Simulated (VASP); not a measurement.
## NbSeS: single point with PBE+D3(BJ)

NbSeS, a slab with vacuum:

```xyz
3
Lattice="3.4180 0.0000 0.0000 -1.7090 2.9601 0.0000 0.0000 0.0000 32.0000" Properties=species:S:1:pos:R:3 pbc="T T T"
Nb    0.0000    0.0000   16.0681
S     0.0000    1.9734   17.5597
Se    1.7090    0.9867   14.3722
```

The cell was built by a generator and needn't be a form met in nature.

| Item | Value |
| --- | --- |
| Program | VASP 6.6.1 |
| Task | single point |
| Functional | PBE |
| Dispersion | D3(BJ) |
| Potentials or basis | VASP PAW PBE potentials, release 64 (Nb_sv, S, Se) |
| Cutoff | 520 eV |
| k mesh | 15 × 15 × 1 |
| Occupations | gaussian, width 0.1 eV |
| Spin | no spin polarisation |

```
Largest force                   : 0.167 eV/Å
Band gap on the k mesh          : none (metal or under the smearing width)
Dispersion energy per atom      : -0.316 eV
Work function of the upper face : 5.28 eV
Work function of the lower face : 4.87 eV
```

Forces in eV/Å, atoms in the order of the input:
```
Nb   0.000  0.000  0.146
S    0.000  0.000  0.020
Se   0.000  0.000 -0.167
```

Levels at points of the mesh, in eV from the Fermi level:
```tsv
k point	band 9	band 10	band 11	band 12	band 13	band 14	band 15	band 16
(0.00, 0.00, 0.00)	-3.35	-2.34	-0.08	-0.08	0.01	0.01	0.29	3.78
```

It took 7.6 min on 1 thread of Intel(R) Xeon(R) Platinum 8488C (Sapphire Rapids), with other jobs on the host, peak memory 0.57 GiB.
